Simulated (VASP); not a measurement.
Mg2CdO3:

```
Mg Cd O
1.0
     2.27867   -4.89901    0.00000
     2.27867    4.89901    0.00000
     0.00000    0.00000    3.57628
Mg Cd O
2 1 3
Direct
  0.34050 0.65950 0.50000
  0.65950 0.34050 0.50000
  0.00000 0.00000 0.00000
  0.50000 0.50000 0.00000
  0.14310 0.85690 0.50000
  0.85690 0.14310 0.50000
```

The cell was built by a generator and needn't be a form met in nature.

| Quantity | Value |
| --- | --- |
| Program | VASP 6.6.1 |
| Task | relaxation of cell and atoms |
| Functional | PBE |
| Potentials or basis | VASP PAW PBE potentials, release 64 (Mg, Cd, O) |
| Cutoff | 520 eV |
| k mesh | 4 × 4 × 4 |
| Occupations | gaussian, width 0.15 eV |
| Spin | no spin polarisation |

At the start: pressure -2.9 GPa; volume 13.31 Å³/atom.

Task: Where does the relaxation end?

Result: Over 7 steps the energy falls by 87.2 meV/atom and the volume is 12.56 Å³/atom (-5.6 %); space group Cmmm (No. 65, to 0.05 Å).

Step by step:
| step | energy change (eV) | largest force (eV/Å) | pressure (GPa) | volume (Å³) |
| --- | --- | --- | --- | --- |
| 1 | 0.0000 | 1.5696 | -2.93 | 79.85 |
| 2 | -0.3999 | 0.6770 | -1.05 | 77.05 |
| 3 | -0.4766 | 0.1046 | 1.21 | 75.17 |
| 4 | -0.4769 | 0.1299 | 1.24 | 75.27 |
| 5 | -0.5082 | 0.1863 | -1.17 | 76.19 |
| 6 | -0.5100 | 0.2138 | -1.28 | 76.40 |
| 7 | -0.5231 | 0.0123 | 0.20 | 75.37 |

Final structure:
```
Mg Cd O
1.0
     2.21341   -5.01517    0.00000
     2.21341    5.01517    0.00000
     0.00000    0.00000    3.39502
Mg Cd O
2 1 3
Direct
  0.35257 0.64743 0.50000
  0.64743 0.35257 0.50000
  0.00000 0.00000 0.00000
  0.50000 0.50000 0.00000
  0.15758 0.84242 0.50000
  0.84242 0.15758 0.50000
```

Caveat: the k mesh is coarse (spacing up to 0.44 Å⁻¹), so the values aren't converged; the relaxation stopped at a loose force limit of 0.08 eV/Å, so its end isn't a converged minimum.

The PBE cell relaxation behind this (6 atoms in its input) took 83 s of wall time on one MPI rank of Intel Xeon Platinum 8259CL (Skylake/Cascade Lake). The command was `mpirun -np 1 vasp_std > vasp.out`. The host was shared with other jobs, which can slow a run.
